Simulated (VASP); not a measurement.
VASP runs on Nb (bcc) share one base input (LDA (Ceperley-Alder, Perdew-Zunger), plane waves, VASP's LDA PAW potentials (set 64)) and change the settings named in each case.

KPOINTS:
```
Automatic mesh
0
Gamma
13 13 13
0 0 0
```

### INCAR
```
ALGO  =  Normal
EDIFF  =  1E-7
ENCUT  =  550
ISIF  =  2
ISMEAR  =  1
LASPH  =  .TRUE.
LCHARG  =  .FALSE.
LMAXMIX  =  4
LREAL  =  .FALSE.
LWAVE  =  .FALSE.
NELM  =  100
PREC  =  Accurate
SIGMA  =  0.1
SYSTEM  =  Nb
```

File POSCAR:
```
Nb
1
   -1.6500000000     1.6500000000     1.6500000000
    1.6500000000    -1.6500000000     1.6500000000
    1.6500000000     1.6500000000    -1.6500000000
Nb
1
Direct
  0.0000000000   0.0000000000   0.0000000000
```

POTCAR, in this order: Nb_sv (LDA.64 set). Program: vasp_std.

```csv
change,P (GPa),electronic steps
base run,-9.10,12
"NBANDS = 8, NEDOS = 601",-9.09,12
"NBANDS = 9, NEDOS = 601",-9.11,12
"NBANDS = 11, NEDOS = 601",-9.10,12
"NBANDS = 15, NEDOS = 601",-9.09,12
"NBANDS = 23, NEDOS = 601",-9.09,12
"NBANDS = 39, NEDOS = 601",-9.08,12
"NBANDS = 71, NEDOS = 601",-9.08,12
"NBANDS = 135, NEDOS = 601",-9.08,12
```

The compound is Nb in the bcc structure. The cell was not relaxed at this level.
